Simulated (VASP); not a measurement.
Output of a VASP run:

File OSZICAR:
```
       N       E                     dE             d eps       ncg     rms          rms(c)
DAV:   1     0.326077764637E+03    0.32608E+03   -0.11806E+04 15966   0.874E+02
DAV:   2     0.397766950073E+02   -0.28630E+03   -0.23995E+03 11592   0.216E+02
DAV:   3    -0.229327490198E+02   -0.62709E+02   -0.57030E+02 12736   0.833E+01
DAV:   4    -0.253637897613E+02   -0.24310E+01   -0.24153E+01 13478   0.193E+01
DAV:   5    -0.253881307754E+02   -0.24341E-01   -0.24336E-01 13472   0.194E+00    0.166E+01
DAV:   6    -0.232904788817E+02    0.20977E+01   -0.81526E+00 16203   0.561E+01    0.108E+01
DAV:   7    -0.204964678063E+02    0.27940E+01   -0.29388E+00 16256   0.299E+01    0.217E+00
DAV:   8    -0.204654632570E+02    0.31005E-01   -0.11186E-01 15626   0.155E+00    0.138E+00
DAV:   9    -0.204401195064E+02    0.25344E-01   -0.13008E-02 17505   0.138E+00    0.211E-01
DAV:  10    -0.204399902164E+02    0.12929E-03   -0.37854E-03 17244   0.666E-01    0.162E-01
DAV:  11    -0.204396842771E+02    0.30594E-03   -0.37099E-04 16484   0.245E-01    0.446E-02
DAV:  12    -0.204396669438E+02    0.17333E-04   -0.53084E-05 19235   0.599E-02    0.575E-03
DAV:  13    -0.204396679454E+02   -0.10016E-05   -0.41575E-06 14482   0.882E-03    0.689E-03
DAV:  14    -0.204396670289E+02    0.91645E-06   -0.90410E-07 15088   0.141E-02    0.394E-04
DAV:  15    -0.204396670475E+02   -0.18529E-07   -0.32066E-08 10106   0.962E-04
   1 F= -.20439667E+02 E0= -.20439667E+02  d E =-.138739E-20
 imaginary and real dielectric function
```

**OUTCAR**
```
------------------------ aborting loop because EDIFF is reached ----------------------------------------
  FORCE on cell =-STRESS in cart. coord.  units (eV):
  Direction    XX          YY          ZZ          XY          YZ          ZX
  --------------------------------------------------------------------------------------
  Total        0.0220798      0.0220798      0.0220798     -0.0000000     -0.0000000      0.0000000
  in kB        0.6602048      0.6602048      0.6602048     -0.0000000     -0.0000000      0.0000000
  external PRESSURE =       0.6602048 kB  Pullay stress =       0.0000000 kB
  volume of cell :       53.58
      direct lattice vectors                 reciprocal lattice vectors
     3.770006166  0.000000000  0.000000000     0.265251556  0.000000000  0.000000000
     0.000000000  3.770006166  0.000000000     0.000000000  0.265251556  0.000000000
     0.000000000  0.000000000  3.770006166     0.000000000  0.000000000  0.265251556
  FREE ENERGIE OF THE ION-ELECTRON SYSTEM (eV)
  ---------------------------------------------------
  free  energy   TOTEN  =       -20.4396670475 eV

  energy  without entropy=      -20.4396670475  energy(sigma->0) =      -20.43966705

 plasma frequency squared (from intraband transitions) (eV^2)
  --------------------------------------------------------------------------------------
       0.000       0.000       0.000
       0.000       0.000       0.000
      -0.000       0.000       0.000

 plasma frequency squared (from interband transitions, int dw w eps(2)(w)) (eV^2)
  --------------------------------------------------------------------------------------
     492.827       0.000      -0.000      -0.000       0.000      -0.000
      -0.000       0.000     492.827       0.000      -0.000       0.000
       0.000       0.000      -0.000      -0.000     492.827       0.000
```
(Selected blocks of OUTCAR.)

**POSCAR**
```
Cu3N
1
    3.7700061665     0.0000000000     0.0000000000
    0.0000000000     3.7700061665     0.0000000000
    0.0000000000     0.0000000000     3.7700061665
Cu N
3 1
Direct
  0.0000000000   0.0000000000   0.5000000000
  0.5000000000   0.0000000000   0.0000000000
  0.0000000000   0.5000000000   0.0000000000
  0.0000000000   0.0000000000   0.0000000000
```

**Question.** Reconstruct the remaining input files.

**Answer.** One answer among several that fit: the input of the run itself, PBEsol GGA, plane waves, VASP's PBE PAW potentials (set 64).

### INCAR
```
SYSTEM = Cu3N
PREC = Accurate
ENCUT = 520
EDIFF = 1E-7
NELM = 100
ALGO = Normal
LREAL = .FALSE.
LASPH = .TRUE.
ISMEAR = 0
SIGMA = 0.01
GGA = PS
LMAXMIX = 4
LWAVE = .FALSE.
LCHARG = .FALSE.
LOPTICS = .TRUE.
NBANDS = 69
NEDOS = 1001
CSHIFT = 0.1
```

File KPOINTS:
```
Automatic mesh
0
Gamma
13 13 13
0 0 0
```

POTCAR, in this order: Cu N (PBE.64 set). Program: vasp_std.

The dielectric response may not be converged in the k-mesh; for small gaps it tends to come out too large.

The structure comes from a computed database's Cu3N entry (Pm-3m); how it stands against other phases isn't given here. It was relaxed first.
